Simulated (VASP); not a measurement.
Level of theory: PBEsol GGA, VASP's PBE PAW potentials (set 64) (plane waves; VASP).

A VASP calculation is set up with these files.

### POSCAR
```
HgS
1
   -0.0000000000     2.7525903332     2.7525903332
    2.7525903332     0.0000000000     2.7525903332
    2.7525903332     2.7525903332     0.0000000000
Hg S
1 1
Direct
  0.0000000000   0.0000000000   0.0000000000
  0.2500000000   0.2500000000   0.2500000000
```

**INCAR**
```
ALGO=Normal
EDIFF=1E-6
EDIFFG=-0.02
ENCUT=500
GGA=PS
IBRION=2
ISIF=3
ISMEAR=1
LASPH=.True.
LCHARG=.False.
LMAXMIX=6
LREAL=.False.
LWAVE=.False.
NELM=100
NSW=40
PREC=Accurate
PSTRESS=200
SIGMA=0.1
SYSTEM=HgS
```

File KPOINTS:
```
Automatic mesh
0
gamma
11 11 11
0 0 0
```

POTCAR, in this order: Hg S (PBE.64 set). Program: vasp_std.

### Question
What will the output report for the number of irreducible k-points (NKPTS), largest plane-wave count, number of space-group operations, FFT grid (NGX, NGY, NGZ)?

### Answer

```json
{
  "number of irreducible k-points (NKPTS)": "56",
  "largest_plane_wave_count": "1069",
  "number_of_space_group_operations": "24",
  "FFT grid (NGX, NGY, NGZ)": "28 × 28 × 28"
}
```

The compound is HgS in the zinc blende structure, metacinnabar; cinnabar is the stable form. It was relaxed first under an external pressure of 20 GPa.
